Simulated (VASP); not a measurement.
# GdRh (Pm-3m) in VASP: single point with LDA+U

Aim: the single point of GdRh with LDA+U.

All numbers are computed with VASP 6.6.1; they aren't measurements. Logs are shortened: lines on timing, memory, paths and dates and some standing lists are left out, and cuts for length are marked.

### 1 The crystal as given

Symmetry: Pm-3m, No. 221, cubic system. The conventional cell has a = 3.435 Å, b = 3.435 Å, c = 3.435 Å, α = 90.00°, β = 90.00°, γ = 90.00°. Gd (site symmetry m-3m) is surrounded by 8 Rh at 2.97 Å. Around Rh (site symmetry m-3m) lie 8 Gd at 2.97 Å.

The cell comes from a database or a generator and needn't be the stable form of this composition.

### 2 Single point, LDA+U, collinear spin, typed start

The input, INCAR:

```
PREC = Accurate ; ENCUT = 520
EDIFF = 1E-6 ; ISMEAR = 0
SIGMA = 0.05 ; LREAL = F
LASPH = T ; NELM = 150
ALGO = Normal ; ISIF = 2
LWAVE = F ; LCHARG = F
ISPIN = 2 ; MAGMOM = 7 0
LORBIT = 11 ; LMAXMIX = 6
LDAU = T ; LDAUTYPE = 2
LDAUL = 3 -1 ; LDAUU = 4 0
LDAUJ = 0 0 ; LDAUPRINT = 1
GGA = CA ; NBANDS = 28
```

The input, KPOINTS:

```
regular mesh
0
Gamma
  8 8 8
```

The input, POSCAR:

```
GdRh
1.0
    3.4350017551      0.0000000000      0.0000000000
    0.0000000000      3.4350017551      0.0000000000
    0.0000000000      0.0000000000      3.4350017551
Gd Rh
1 1
Direct
    0.0000000000      0.0000000000      0.0000000000
    0.5000000000      0.5000000000      0.5000000000
```

Potentials or basis: VASP PAW PBE potentials, release 64 (Gd, Rh_pv).

On the command line:

```bash
$ cat potpaw_PBE.64/Gd/POTCAR potpaw_PBE.64/Rh_pv/POTCAR > POTCAR
$ mpirun -np 1 vasp_std > vasp.out
```

OUTCAR:

```text
PREC = Accurate
   ENCUT = 520
   EDIFF = 1E-6
   ISMEAR = 0
   LREAL = F
   LASPH = T
   NELM = 150
   ISIF = 2
   ISPIN = 2
   LORBIT = 11
   GGA = CA

 ion  position               nearest neighbor table
   1  0.000  0.000  0.000-   2 2.97   2 2.97   2 2.97   2 2.97   2 2.97   2 2.97   2 2.97   2 2.97

   2  0.500  0.500  0.500-   1 2.97   1 2.97   1 2.97   1 2.97   1 2.97   1 2.97   1 2.97   1 2.97

  LATTYP: Found a simple cubic cell.
 ALAT       =     3.4350017551

  Lattice vectors:

 A1 = (   3.4350017551,   0.0000000000,   0.0000000000)
 A2 = (   0.0000000000,   3.4350017551,   0.0000000000)
 A3 = (   0.0000000000,   0.0000000000,   3.4350017551)

Analysis of symmetry for initial positions (statically):
=====================================================================
 Subroutine PRICEL returns:
 Original cell was already a primitive cell.

 Routine SETGRP: Setting up the symmetry group for a
 simple cubic supercell.

 Subroutine GETGRP returns: Found 48 space group operations
 (whereof 48 operations were pure point group operations)
 out of a pool of 48 trial point group operations.

The static configuration has the point symmetry O_h .

Analysis of symmetry for dynamics (positions and initial velocities):
=====================================================================
 Subroutine PRICEL returns:
 Original cell was already a primitive cell.

 Routine SETGRP: Setting up the symmetry group for a
 simple cubic supercell.

 Subroutine GETGRP returns: Found 48 space group operations
 (whereof 48 operations were pure point group operations)
 out of a pool of 48 trial point group operations.

The dynamic configuration has the point symmetry O_h .

Analysis of structural, dynamic, and magnetic symmetry:
=====================================================================
 Subroutine PRICEL returns:
 Original cell was already a primitive cell.

 Routine SETGRP: Setting up the symmetry group for a
 simple cubic supercell.

 Subroutine GETGRP returns: Found 48 space group operations
 (whereof 48 operations were pure point group operations)
 out of a pool of 48 trial point group operations.

The overall configuration has the point symmetry O_h .

 Subroutine INISYM returns: Found 48 space group operations
 (whereof 48 operations are pure point group operations),
 and found     1 'primitive' translations

----------------------------------------------------------------------------------------

                                     Primitive cell

  volume of cell :      40.5304

  direct lattice vectors                    reciprocal lattice vectors
     3.435001755  0.000000000  0.000000000     0.291120666  0.000000000  0.000000000
     0.000000000  3.435001755  0.000000000     0.000000000  0.291120666  0.000000000
     0.000000000  0.000000000  3.435001755     0.000000000  0.000000000  0.291120666

  length of vectors
     3.435001755  3.435001755  3.435001755     0.291120666  0.291120666  0.291120666

  position of ions in fractional coordinates (direct lattice)
     0.000000000  0.000000000  0.000000000
     0.500000000  0.500000000  0.500000000

  ion indices of the primitive-cell ions
   primitive index   ion index
                 1           1
                 2           2

----------------------------------------------------------------------------------------

 KPOINTS: regular mesh

Automatic generation of k-mesh.
 Grid dimensions read from file:
 generate k-points for:    8    8    8

 Generating k-lattice:

  Cartesian coordinates                     Fractional coordinates (reciprocal lattice)
     0.036390083  0.000000000  0.000000000     0.125000000  0.000000000  0.000000000
     0.000000000  0.036390083  0.000000000     0.000000000  0.125000000  0.000000000
     0.000000000  0.000000000  0.036390083     0.000000000  0.000000000  0.125000000

  Length of vectors
[... 55 lines left out ...]
   EDIFF  = 0.1E-05   stopping-criterion for ELM
   LREAL  =      F    real-space projection
   EDIFFG = 0.1E-04   stopping-criterion for IOM
   NSW    =      0    number of steps for IOM
   IBRION =     -1    ionic relax: 0-MD 1-quasi-New 2-CG
   NFREE  =      0    steps in history (QN), initial steepest desc. (CG)
   ISIF   =      2    stress and relaxation
   ISYM   =      2    0-nonsym 1-usesym 2-fastsym
   POTIM  = 0.5000    time-step for ionic-motion
   TEBEG  =    0.0;   TEEND  =   0.0 temperature during run
   PSTRESS=    0.0 pullay stress
   NELECT =      33.0000    total number of electrons
   NUPDOWN=      -1.0000    fix difference up-down
   EMIN   =  10.00;   EMAX   =-10.00  energy-range for DOS
   EFERMI =   0.00;   METHOD = LEGACY
   ISMEAR =     0;   SIGMA  =   0.05  broadening in eV -4-tet -1-fermi 0-gaus
   EFERMI_NEDOS =   21; number of points for ismear=-14 and -15
   IALGO  =     38    algorithm
   IMIX   =      4    mixing-type and parameters
     AMIX     =   0.40;   BMIX     =  1.00
     AMIX_MAG =   1.60;   BMIX_MAG =  1.00
  volume/ion in A,a.u.               =      20.27       136.76
  Fermi-wavevector in a.u.,A,eV,Ry     =   1.528689  2.888804 31.795325  2.336890
  Thomas-Fermi vector in A             =   2.636413
   LORBIT       =     11    0 simple, 1 ext, 2 COOP (PROOUT), +10 PAW based schemes
 LDA+U is selected, type is set to LDAUTYPE =  2
   angular momentum for each species LDAUL =     3   -1
   U (eV)           for each species LDAUU =   4.0  0.0
   J (eV)           for each species LDAUJ =   0.0  0.0
   GGA     = CA    functional components
   LHFCALC =     F    Hartree Fock is set to
   AEXX    =    0.0000 exact exchange contribution
   IVDW    =     0    specifies the selected vdW correction
   LEPSILON=     F    determine dielectric tensor
   LRPA    =     F    only Hartree local field effects (RPA)
 spin polarized calculation
 Gauss-broadening in eV      SIGMA  =   0.05
  energy-cutoff  :      520.00
  volume of cell :       40.53
 maximum number of plane-waves:      1110
 NGX is ok and might be reduce to    28
   NGX = 13   NGY = 13   NGZ = 13

atom =   1  type =  1  l = 3

 onsite density matrix

spin component  1

  0.9891 -0.0000 -0.0011 -0.0000  0.0000  0.0000  0.0000
 -0.0000  0.9894 -0.0000 -0.0000 -0.0000 -0.0000  0.0000
 -0.0011 -0.0000  0.9897  0.0000 -0.0000 -0.0000 -0.0000
 -0.0000 -0.0000  0.0000  0.9883  0.0000  0.0000  0.0000
  0.0000 -0.0000 -0.0000  0.0000  0.9897  0.0000  0.0011
  0.0000 -0.0000 -0.0000  0.0000  0.0000  0.9906  0.0000
  0.0000  0.0000 -0.0000  0.0000  0.0011  0.0000  0.9891

spin component  2

  0.0059  0.0000 -0.0014  0.0000 -0.0000  0.0000  0.0000
  0.0000  0.0120  0.0000  0.0000 -0.0000 -0.0000 -0.0000
 -0.0014  0.0000  0.0066  0.0000  0.0000 -0.0000  0.0000
  0.0000  0.0000  0.0000  0.0048  0.0000  0.0000  0.0000
 -0.0000 -0.0000  0.0000  0.0000  0.0066  0.0000  0.0014
  0.0000 -0.0000 -0.0000  0.0000  0.0000  0.0077 -0.0000
  0.0000 -0.0000  0.0000  0.0000  0.0014 -0.0000  0.0059

 occupancies and eigenvectors

  o =  0.0048  v =  0.0000  0.0000  0.0000  0.0000  0.0000  0.0000  0.0000 -0.0001 -0.0000 -0.0001  1.0000  0.0003 -0.0000 -0.0003      0.0000  0.0000  0.0000  0.0000  0.0000  0.0000  0.0000  0.0000  0.0000  0.0000  0.0000  0.0000  0.0000  0.0000
  o =  0.0048  v =  0.0000  0.0000  0.0000  0.0000  0.0000  0.0000  0.0000 -0.0000  0.0000 -0.0000  0.0004 -0.6124  0.0000  0.7906      0.0000  0.0000  0.0000  0.0000  0.0000  0.0000  0.0000  0.0000  0.0000  0.0000  0.0000  0.0000  0.0000  0.0000
  o =  0.0048  v =  0.0000  0.0000  0.0000  0.0000  0.0000  0.0000  0.0000  0.7906  0.0000  0.6124  0.0001 -0.0000 -0.0000  0.0000      0.0000  0.0000  0.0000  0.0000  0.0000  0.0000  0.0000  0.0000  0.0000  0.0000  0.0000  0.0000  0.0000  0.0000
  o =  0.0077  v =  0.0000  0.0000  0.0000  0.0000  0.0000  0.0000  0.0000  0.0003  0.0000 -0.0004 -0.0000  0.7906  0.0002  0.6124      0.0000  0.0000  0.0000  0.0000  0.0000  0.0000  0.0000  0.0000  0.0000  0.0000  0.0000  0.0000  0.0000  0.0000
  o =  0.0077  v =  0.0000  0.0000  0.0000  0.0000  0.0000  0.0000  0.0000  0.6124 -0.0000 -0.7906  0.0000 -0.0004 -0.0001 -0.0003      0.0000  0.0000  0.0000  0.0000  0.0000  0.0000  0.0000  0.0000  0.0000  0.0000  0.0000  0.0000  0.0000  0.0000
  o =  0.0077  v =  0.0000  0.0000  0.0000  0.0000  0.0000  0.0000  0.0000 -0.0001 -0.0000  0.0001 -0.0000  0.0002 -1.0000  0.0001      0.0000  0.0000  0.0000  0.0000  0.0000  0.0000  0.0000  0.0000  0.0000  0.0000  0.0000  0.0000  0.0000  0.0000
  o =  0.0120  v =  0.0000  0.0000  0.0000  0.0000  0.0000  0.0000  0.0000 -0.0000 -1.0000  0.0000  0.0000  0.0000 -0.0000  0.0000      0.0000  0.0000  0.0000  0.0000  0.0000  0.0000  0.0000  0.0000  0.0000  0.0000  0.0000  0.0000  0.0000  0.0000
  o =  0.9883  v =  0.0000  0.0000 -0.0000  0.9999 -0.0061 -0.0000  0.0079  0.0000  0.0000  0.0000  0.0000  0.0000  0.0000  0.0000      0.0000  0.0000  0.0000  0.0000  0.0000  0.0000  0.0000  0.0000  0.0000  0.0000  0.0000  0.0000  0.0000  0.0000
  o =  0.9883  v = -0.7906 -0.0000 -0.6124 -0.0000  0.0000  0.0000  0.0000  0.0000  0.0000  0.0000  0.0000  0.0000  0.0000  0.0000      0.0000  0.0000  0.0000  0.0000  0.0000  0.0000  0.0000  0.0000  0.0000  0.0000  0.0000  0.0000  0.0000  0.0000
  o =  0.9883  v =  0.0000 -0.0000  0.0000 -0.0100 -0.6123 -0.0000  0.7905  0.0000  0.0000  0.0000  0.0000  0.0000  0.0000  0.0000      0.0000  0.0000  0.0000  0.0000  0.0000  0.0000  0.0000  0.0000  0.0000  0.0000  0.0000  0.0000  0.0000  0.0000
  o =  0.9894  v =  0.0000 -1.0000  0.0000  0.0000  0.0000  0.0000  0.0000  0.0000  0.0000  0.0000  0.0000  0.0000  0.0000  0.0000      0.0000  0.0000  0.0000  0.0000  0.0000  0.0000  0.0000  0.0000  0.0000  0.0000  0.0000  0.0000  0.0000  0.0000
  o =  0.9906  v =  0.0000  0.0000  0.0000  0.0000  0.0025  1.0000  0.0019  0.0000  0.0000  0.0000  0.0000  0.0000  0.0000  0.0000      0.0000  0.0000  0.0000  0.0000  0.0000  0.0000  0.0000  0.0000  0.0000  0.0000  0.0000  0.0000  0.0000  0.0000
  o =  0.9906  v =  0.6124 -0.0000 -0.7906 -0.0000  0.0000  0.0000  0.0000  0.0000  0.0000  0.0000  0.0000  0.0000  0.0000  0.0000      0.0000  0.0000  0.0000  0.0000  0.0000  0.0000  0.0000  0.0000  0.0000  0.0000  0.0000  0.0000  0.0000  0.0000
  o =  0.9906  v =  0.0000  0.0000  0.0000  0.0000  0.7906 -0.0032  0.6124  0.0000  0.0000  0.0000  0.0000  0.0000  0.0000  0.0000      0.0000  0.0000  0.0000  0.0000  0.0000  0.0000  0.0000  0.0000  0.0000  0.0000  0.0000  0.0000  0.0000  0.0000

 number of electron      33.0000006 magnetization       7.2696443

 Free energy of the ion-electron system (eV)
  ---------------------------------------------------
  ext. energy  EPLUGINS =         0.00000000
  ---------------------------------------------------
  free energy    TOTEN  =       -21.52595358 eV

  energy without entropy =      -21.52281110  energy(sigma->0) =      -21.52438234

 E-fermi :   6.1774     XC(G=0): -12.3429

 val. band max:        6.1483937920   @ k =   0.5000   0.3750   0.2500
 cond. band min:       6.1798148830   @ k =   0.5000   0.2500   0.1250
 fundamental gap:      0.0314210910
 Fermi energy:         6.1773657789

 spin component 1

 k-point     1 :       0.0000    0.0000    0.0000
  band No.  band energies     occupation
      1     -39.4763      1.00000
      2     -39.4763      1.00000
      3     -39.4763      1.00000
      4     -38.3652      1.00000
      5     -15.6619      1.00000
      6     -15.6619      1.00000
[... 1481 lines left out ...]
     27      17.1103      0.00000
     28      17.6661      0.00000

 [... further k-points ...]
[... 5 lines left out ...]
  --------------------------------------------------------------------------------------
  -------------------------------------------------------------------------------------
  Total       -1.3358396     -1.3358396     -1.3358396      0.0000000      0.0000000      0.0000000
  in kB      -52.8060887    -52.8060887    -52.8060887      0.0000000      0.0000000      0.0000000
  external PRESSURE =     -52.8060887 kB  Pullay stress =       0.0000000 kB

 VOLUME and BASIS-vectors are now :
 -----------------------------------------------------------------------------
  energy-cutoff  :      520.00
  volume of cell :       40.53
      direct lattice vectors                 reciprocal lattice vectors
     3.435001755  0.000000000  0.000000000     0.291120666  0.000000000  0.000000000
     0.000000000  3.435001755  0.000000000     0.000000000  0.291120666  0.000000000
     0.000000000  0.000000000  3.435001755     0.000000000  0.000000000  0.291120666

 POSITION                                       TOTAL-FORCE (eV/Angst)
 -----------------------------------------------------------------------------------
      0.00000      0.00000      0.00000         0.000000      0.000000      0.000000
      1.71750      1.71750      1.71750         0.000000      0.000000      0.000000
 -----------------------------------------------------------------------------------
    total drift:                                0.000000      0.000000      0.000000

  FREE ENERGIE OF THE ION-ELECTRON SYSTEM (eV)
  ---------------------------------------------------
  free  energy   TOTEN  =       -21.5259535813 eV

  energy  without entropy=      -21.5228111007  energy(sigma->0) =      -21.52438234

 total charge

# of ion       s       p       d       f       tot
--------------------------------------------------
    1        2.068   5.580   0.604   6.969  15.221
    2        0.407   6.131   7.297   0.000  13.835
--------------------------------------------------
tot          2.475  11.711   7.901   6.969  29.056

 magnetization (x)

# of ion       s       p       d       f       tot
--------------------------------------------------
    1        0.008  -0.047   0.095   6.872   6.928
    2        0.009   0.021  -0.011   0.000   0.018
--------------------------------------------------
tot          0.017  -0.027   0.084   6.872   6.946
```

Run time: 64 s. Hardware: 1 thread of AMD EPYC 9R45 (Zen 5), shared host; peak memory 0.17 GiB.

What came out:

* Free energy: -21.5260 eV
* Pressure: -5.3 GPa
* Band gap on the k mesh: none (metal or under the smearing width)
* Net moment: 7.27 μB per cell
* Site moments: Gd +6.93; Rh +0.02 μB
* Valence electrons inside the program's atomic spheres: Gd 15.22; Rh 13.84

Eigenvalues of the final occupation matrices:
| site | spin | trace | eigenvalues |
| --- | --- | --- | --- |
| site 1 f | 1 | 6.93 | 0.99 0.99 0.99 0.99 0.99 0.99 0.99 |
| site 1 f | 2 | 0.05 | 0.00 0.00 0.00 0.01 0.01 0.01 0.01 |

Caveat: the PAW data sets were made with another functional, which shifts forces and pressure a little; spin-orbit coupling is left out, which moves the levels of the heavy elements. The state reached can hang on the start; a lower one may exist.
